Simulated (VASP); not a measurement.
# ZrSc (Pm-3m) in VASP: a series of runs

ZrSc is run at these levels: PBE+U; tasks: single point.

All numbers are computed with VASP 6.6.1; they aren't measurements. Logs are shortened: lines on timing, memory, paths and dates and some standing lists are left out, and cuts for length are marked.

### Step 1. The cell of the first run

The structure is cubic, space group Pm-3m (No. 221). Conventional cell: a = 3.570 Å, b = 3.570 Å, c = 3.570 Å, α = 90.00°, β = 90.00°, γ = 90.00°. Sc (site symmetry m-3m) has 8 Zr at 3.09 Å and 6 Sc at 3.57 Å within 4.1 Å. Within 4.1 Å of Zr (site symmetry m-3m) lie 8 Sc at 3.09 Å and 6 Zr at 3.57 Å.

### Step 2. Single point, PBE+U, collinear spin

The input, INCAR:

```
SYSTEM = ZrSc
ALGO = Normal
EDIFF = 1E-6
ENCUT = 500
GGA = PE
GGA_COMPAT = .False.
ISIF = 2
ISMEAR = -1
ISPIN = 2
LASPH = .True.
LCHARG = .False.
LDAU = .True.
LDAUJ = 0 0
LDAUL = 2 -1
LDAUPRINT = 1
LDAUTYPE = 2
LDAUU = 4 0
LMAXMIX = 4
LORBIT = 11
LREAL = .False.
LWAVE = .False.
MAGMOM = 0.5 0.5 0 0
NBANDS = 35
NELM = 200
PREC = Accurate
SIGMA = 0.1
```

The input, KPOINTS:

```
k-points
0
Gamma
  3 3 1
  0 0 0
```

The input, POSCAR:

```
ZrSc
1.0
    3.5699170000      0.0000000000      0.0000000000
    0.0000000000      3.5699170000      0.0000000000
    0.0000000000      0.0000000000      7.1398330000
Sc Zr
2 2
Direct
    0.0000000000      0.0000000000      0.0000000000
    0.0000000000      0.0000000000      0.5000000000
    0.5000000000      0.5000000000      0.2500000000
    0.5000000000      0.5000000000      0.7500000000
```

Potentials or basis: VASP PAW PBE potentials, release 64 (Sc_sv, Zr_sv).

Started as:

```
$ cat potpaw_PBE.64/Sc_sv/POTCAR potpaw_PBE.64/Zr_sv/POTCAR > POTCAR
$ mpirun -np 1 vasp_std > vasp.out
```

OUTCAR:

```text
SYSTEM = ZrSc
   EDIFF = 1E-6
   ENCUT = 500
   GGA = PE
   ISIF = 2
   ISMEAR = -1
   ISPIN = 2
   LASPH = .True.
   LORBIT = 11
   LREAL = .False.
   NELM = 200
   PREC = Accurate

 ion  position               nearest neighbor table
   1  0.000  0.000  0.000-   3 3.09   4 3.09   3 3.09   4 3.09   3 3.09   4 3.09   3 3.09   4 3.09

   2  0.000  0.000  0.500-   3 3.09   4 3.09   3 3.09   4 3.09   3 3.09   4 3.09   3 3.09   4 3.09

   3  0.500  0.500  0.250-   1 3.09   2 3.09   1 3.09   2 3.09   1 3.09   2 3.09   1 3.09   2 3.09
                             4 3.57   4 3.57
   4  0.500  0.500  0.750-   1 3.09   2 3.09   1 3.09   2 3.09   1 3.09   2 3.09   1 3.09   2 3.09
                             3 3.57   3 3.57

  LATTYP: Found a simple tetragonal cell.
 ALAT       =     3.5699170000
 C/A-ratio  =     1.9999997199

  Lattice vectors:

 A1 = (   3.5699170000,   0.0000000000,   0.0000000000)
 A2 = (   0.0000000000,   3.5699170000,   0.0000000000)
 A3 = (   0.0000000000,   0.0000000000,   7.1398330000)

Analysis of symmetry for initial positions (statically):
=====================================================================
 Subroutine PRICEL returns following result:

  LATTYP: Found a simple cubic cell.
 ALAT       =     3.5699170000
[... 12 lines left out ...]
 Subroutine GETGRP returns: Found 16 space group operations
 (whereof 16 operations were pure point group operations)
 out of a pool of 16 trial point group operations.

The static configuration has the point symmetry D_4h.

Analysis of symmetry for dynamics (positions and initial velocities):
=====================================================================
 Subroutine PRICEL returns following result:

  LATTYP: Found a simple cubic cell.
 ALAT       =     3.5699170000
[... 12 lines left out ...]
 Subroutine GETGRP returns: Found 16 space group operations
 (whereof 16 operations were pure point group operations)
 out of a pool of 16 trial point group operations.

The dynamic configuration has the point symmetry D_4h.

Analysis of structural, dynamic, and magnetic symmetry:
=====================================================================
 Subroutine PRICEL returns following result:

  LATTYP: Found a simple cubic cell.
 ALAT       =     3.5699170000
[... 12 lines left out ...]
 Subroutine GETGRP returns: Found 16 space group operations
 (whereof 16 operations were pure point group operations)
 out of a pool of 16 trial point group operations.

The overall configuration has the point symmetry D_4h.

 Subroutine INISYM returns: Found 16 space group operations
 (whereof 16 operations are pure point group operations),
 and found     2 'primitive' translations

----------------------------------------------------------------------------------------

                                     Primitive cell

  volume of cell :      45.4961

  direct lattice vectors                    reciprocal lattice vectors
     3.569917000  0.000000000  0.000000000     0.280118557  0.000000000  0.000000000
     0.000000000  3.569917000  0.000000000     0.000000000  0.280118557  0.000000000
     0.000000000  0.000000000  3.569916500     0.000000000  0.000000000  0.280118597

  length of vectors
     3.569917000  3.569917000  3.569916500     0.280118557  0.280118557  0.280118597

  position of ions in fractional coordinates (direct lattice)
     0.000000000  0.000000000  0.000000000
     0.500000000  0.500000000  0.500000000
[... 121 lines left out ...]
  o =  0.0526  v =  0.0000  0.0000  0.0000  0.0000  0.0000  0.0000 -0.1348 -0.0000 -0.9909  0.0000      0.0000  0.0000  0.0000  0.0000  0.0000  0.0000  0.0000  0.0000  0.0000  0.0000
  o =  0.0731  v =  0.0000 -0.0000  1.0000 -0.0000 -0.0000  0.0000  0.0000  0.0000  0.0000  0.0000      0.0000  0.0000  0.0000  0.0000  0.0000  0.0000  0.0000  0.0000  0.0000  0.0000
  o =  0.0741  v =  0.0000  0.0000  0.0000  0.0000  0.0000  0.0000 -0.0000  1.0000 -0.0000 -0.0000      0.0000  0.0000  0.0000  0.0000  0.0000  0.0000  0.0000  0.0000  0.0000  0.0000
  o =  0.0850  v =  0.0000  0.0000  0.0000  0.0000  0.0000  0.0000 -0.0000 -0.0000 -0.0000 -1.0000      0.0000  0.0000  0.0000  0.0000  0.0000  0.0000  0.0000  0.0000  0.0000  0.0000
  o =  0.0923  v =  0.0000 -0.0000  0.0000 -0.0000  1.0000  0.0000  0.0000  0.0000  0.0000  0.0000      0.0000  0.0000  0.0000  0.0000  0.0000  0.0000  0.0000  0.0000  0.0000  0.0000
  o =  0.1026  v =  1.0000  0.0000  0.0000  0.0000  0.0000  0.0000  0.0000  0.0000  0.0000  0.0000      0.0000  0.0000  0.0000  0.0000  0.0000  0.0000  0.0000  0.0000  0.0000  0.0000
  o =  0.1398  v =  0.0000 -0.3343 -0.0000 -0.9425 -0.0000  0.0000  0.0000  0.0000  0.0000  0.0000      0.0000  0.0000  0.0000  0.0000  0.0000  0.0000  0.0000  0.0000  0.0000  0.0000
  o =  0.1398  v =  0.0000  0.9425  0.0000 -0.3343  0.0000  0.0000  0.0000  0.0000  0.0000  0.0000      0.0000  0.0000  0.0000  0.0000  0.0000  0.0000  0.0000  0.0000  0.0000  0.0000

atom =   2  type =  1  l = 2

 onsite density matrix

spin component  1

  0.1026  0.0000  0.0000 -0.0000 -0.0000
  0.0000  0.1398  0.0000  0.0000 -0.0000
  0.0000  0.0000  0.0731  0.0000  0.0000
 -0.0000  0.0000  0.0000  0.1398 -0.0000
 -0.0000 -0.0000  0.0000 -0.0000  0.0923

spin component  2

  0.0246 -0.0000  0.0000  0.0000  0.0000
 -0.0000  0.0526 -0.0000 -0.0000  0.0000
  0.0000 -0.0000  0.0741 -0.0000  0.0000
  0.0000 -0.0000 -0.0000  0.0526 -0.0000
  0.0000  0.0000  0.0000 -0.0000  0.0850

 occupancies and eigenvectors

  o =  0.0246  v =  0.0000  0.0000  0.0000  0.0000  0.0000  1.0000  0.0000  0.0000  0.0000  0.0000      0.0000  0.0000  0.0000  0.0000  0.0000  0.0000  0.0000  0.0000  0.0000  0.0000
  o =  0.0526  v =  0.0000  0.0000  0.0000  0.0000  0.0000  0.0000 -0.9985  0.0000  0.0542  0.0000      0.0000  0.0000  0.0000  0.0000  0.0000  0.0000  0.0000  0.0000  0.0000  0.0000
  o =  0.0526  v =  0.0000  0.0000  0.0000  0.0000  0.0000  0.0000 -0.0542 -0.0000 -0.9985  0.0000      0.0000  0.0000  0.0000  0.0000  0.0000  0.0000  0.0000  0.0000  0.0000  0.0000
  o =  0.0731  v =  0.0000 -0.0000 -1.0000 -0.0000  0.0000  0.0000  0.0000  0.0000  0.0000  0.0000      0.0000  0.0000  0.0000  0.0000  0.0000  0.0000  0.0000  0.0000  0.0000  0.0000
  o =  0.0741  v =  0.0000  0.0000  0.0000  0.0000  0.0000  0.0000 -0.0000 -1.0000  0.0000  0.0000      0.0000  0.0000  0.0000  0.0000  0.0000  0.0000  0.0000  0.0000  0.0000  0.0000
  o =  0.0850  v =  0.0000  0.0000  0.0000  0.0000  0.0000  0.0000  0.0000  0.0000  0.0000  1.0000      0.0000  0.0000  0.0000  0.0000  0.0000  0.0000  0.0000  0.0000  0.0000  0.0000
  o =  0.0923  v =  0.0000  0.0000 -0.0000 -0.0000 -1.0000  0.0000  0.0000  0.0000  0.0000  0.0000      0.0000  0.0000  0.0000  0.0000  0.0000  0.0000  0.0000  0.0000  0.0000  0.0000
  o =  0.1026  v =  1.0000  0.0000  0.0000  0.0000  0.0000  0.0000  0.0000  0.0000  0.0000  0.0000      0.0000  0.0000  0.0000  0.0000  0.0000  0.0000  0.0000  0.0000  0.0000  0.0000
  o =  0.1398  v =  0.0000 -0.9636  0.0000  0.2674 -0.0000  0.0000  0.0000  0.0000  0.0000  0.0000      0.0000  0.0000  0.0000  0.0000  0.0000  0.0000  0.0000  0.0000  0.0000  0.0000
  o =  0.1398  v =  0.0000  0.2674 -0.0000  0.9636 -0.0000  0.0000  0.0000  0.0000  0.0000  0.0000      0.0000  0.0000  0.0000  0.0000  0.0000  0.0000  0.0000  0.0000  0.0000  0.0000

 number of electron      46.0000002 magnetization       2.0674441

 Free energy of the ion-electron system (eV)
  ---------------------------------------------------
  ext. energy  EPLUGINS =         0.00000000
  ---------------------------------------------------
  free energy    TOTEN  =       -25.61277339 eV

  energy without entropy =      -25.33784134  energy(sigma->0) =      -25.47530736

 E-fermi :   7.0462     XC(G=0): -10.7312

 val. band max:        7.0224468045   @ k =   0.3333   0.0000   0.0000
 cond. band min:       7.0514105948   @ k =   0.3333   0.0000   0.0000
 fundamental gap:      0.0289637903
 Fermi energy:         7.0461548048

 spin component 1

 k-point     1 :       0.0000    0.0000    0.0000
  band No.  band energies     occupation
      1     -43.4062      1.00000
      2     -43.3943      1.00000
      3     -41.7415      1.00000
      4     -41.7358      1.00000
      5     -22.0183      1.00000
      6     -22.0183      1.00000
[... 103 lines left out ...]
     34      10.8989      0.00000
     35      10.9057      0.00000
 Fermi energy:         7.0461548048

 spin component 2

 k-point     1 :       0.0000    0.0000    0.0000
  band No.  band energies     occupation
      1     -43.1757      1.00000
      2     -43.1638      1.00000
      3     -41.5473      1.00000
      4     -41.5416      1.00000
      5     -21.7812      1.00000
      6     -21.7812      1.00000
[... 103 lines left out ...]
     34      11.1096      0.00000
     35      11.4556      0.00000

------------------------ aborting loop because EDIFF is reached ----------------------------------------

  FORCE on cell =-STRESS in cart. coord.  units (eV):
  Direction    XX          YY          ZZ          XY          YZ          ZX
  --------------------------------------------------------------------------------------
  -------------------------------------------------------------------------------------
  Total        7.1571702      7.1571702     -0.5129285      0.0000000      0.0000000      0.0000000
  in kB      126.0223681    126.0223681     -9.0315671      0.0000000      0.0000000      0.0000000
  external PRESSURE =      81.0043897 kB  Pullay stress =       0.0000000 kB

 VOLUME and BASIS-vectors are now :
 -----------------------------------------------------------------------------
  energy-cutoff  :      500.00
  volume of cell :       90.99
      direct lattice vectors                 reciprocal lattice vectors
     3.569917000  0.000000000  0.000000000     0.280118557  0.000000000  0.000000000
     0.000000000  3.569917000  0.000000000     0.000000000  0.280118557  0.000000000
     0.000000000  0.000000000  7.139833000     0.000000000  0.000000000  0.140059298

 POSITION                                       TOTAL-FORCE (eV/Angst)
 -----------------------------------------------------------------------------------
      0.00000      0.00000      0.00000         0.000000      0.000000      0.000000
      0.00000      0.00000      3.56992         0.000000      0.000000      0.000000
      1.78496      1.78496      1.78496        -0.000000     -0.000000     -0.000000
      1.78496      1.78496      5.35487         0.000000      0.000000     -0.000000
 -----------------------------------------------------------------------------------
    total drift:                               -0.000000      0.000000      0.000000

  FREE ENERGIE OF THE ION-ELECTRON SYSTEM (eV)
  ---------------------------------------------------
  free  energy   TOTEN  =       -25.6127733918 eV

  energy  without entropy=      -25.3378413359  energy(sigma->0) =      -25.47530736

 total charge

# of ion       s       p       d       tot
------------------------------------------
    1        2.309   6.180   0.827   9.315
    2        2.309   6.180   0.827   9.315
    3        2.226   5.950   1.678   9.854
    4        2.226   5.950   1.678   9.854
--------------------------------------------------
tot          9.069  24.260   5.009  38.338

 magnetization (x)

# of ion       s       p       d       tot
------------------------------------------
    1        0.002   0.030   0.256   0.289
    2        0.002   0.030   0.256   0.289
    3        0.002   0.029   0.281   0.312
    4        0.002   0.029   0.281   0.312
--------------------------------------------------
tot          0.008   0.119   1.074   1.201
```

Wall time 30 s (1 thread of Intel Xeon 8481C, shared host); peak memory 0.22 GiB.

Results:

```yaml
Free_energy: -25.6128 eV
Pressure: 8.1 GPa
Net_moment: 2.07 μB per cell
Site_moments: Sc +0.29; Zr +0.31 μB
Valence_electrons_inside_the_program's_atomic_spheres: Sc 9.31; Zr 9.85
```

Eigenvalues of the final occupation matrices:
| site | spin | trace | eigenvalues |
| --- | --- | --- | --- |
| site 1 d | 1 | 0.55 | 0.07 0.09 0.10 0.14 0.14 |
| site 1 d | 2 | 0.29 | 0.02 0.05 0.05 0.07 0.09 |
| site 2 d | 1 | 0.55 | 0.07 0.09 0.10 0.14 0.14 |
| site 2 d | 2 | 0.29 | 0.02 0.05 0.05 0.07 0.09 |

Caveat: the k points lie up to 0.88 Å⁻¹ apart, too coarse for converged energies, forces and pressures; the U is typed as a test and isn't derived for this compound.

### Step 3. Single point, PBE+U, collinear spin

The input, INCAR:

```
PREC = Accurate ; ENCUT = 500
EDIFF = 1E-6 ; ISMEAR = -1
SIGMA = 0.1 ; LREAL = F
LASPH = T ; NELM = 200
ALGO = Normal ; ISIF = 2
LWAVE = F ; LCHARG = T
ISPIN = 2 ; MAGMOM = 0.5 0.5 0 0
LORBIT = 11 ; LMAXMIX = 4
LDAU = T ; LDAUTYPE = 2
LDAUL = 2 -1 ; LDAUU = 4 0
LDAUJ = 0 0 ; LDAUPRINT = 1
GGA = PE ; LELF = T
LVHAR = T ; NBANDS = 35
GGA_COMPAT = F
```

The input, KPOINTS:

```
Automatic mesh
0
Gamma
  3 3 1
```

POSCAR is that of step 2.

Potentials or basis: VASP PAW PBE potentials, release 64 (Sc_sv, Zr_sv).

Started as:

```
$ cat potpaw_PBE.64/Sc_sv/POTCAR potpaw_PBE.64/Zr_sv/POTCAR > POTCAR
$ mpirun -np 1 vasp_std > vasp.out
```

Run time: 46 s. Hardware: 1 thread of Intel Xeon 8481C, shared host; peak memory 0.22 GiB.

It converged, with:

- Free energy: -25.6128 eV
- Pressure: 8.1 GPa
- Net moment: 2.07 μB per cell
- Site moments: Sc +0.29; Zr +0.31 μB
- Valence electrons inside the program's atomic spheres: Sc 9.31; Zr 9.85

Stress tensor (GPa, compression positive):
```
12.60  0.00  0.00
 0.00 12.60  0.00
 0.00  0.00 -0.90
```

Levels at points of the mesh, in eV from the Fermi level:
Spin up:
```csv
k point,band 20,band 21,band 22,band 23,band 24,band 25,band 26,band 27
"(0.00, 0.00, 0.00)",-2.26,-2.26,-0.59,0.61,0.82,0.82,1.19,1.19
```
Spin down:
```tsv
k point	band 19	band 20	band 21	band 22	band 23	band 24	band 25	band 26
(0.00, 0.00, 0.00)	-2.32	-2.03	-1.92	-0.23	0.84	1.23	1.23	1.72
```

Eigenvalues of the final occupation matrices:
```csv
site,spin,trace,eigenvalues
site 1 d,1,0.55,0.07 0.09 0.10 0.14 0.14
site 1 d,2,0.29,0.02 0.05 0.05 0.07 0.09
site 2 d,1,0.55,0.07 0.09 0.10 0.14 0.14
site 2 d,2,0.29,0.02 0.05 0.05 0.07 0.09
```

Caveat: the k points lie up to 0.88 Å⁻¹ apart, too coarse for converged energies, forces and pressures; the U is typed as a test and isn't derived for this compound.
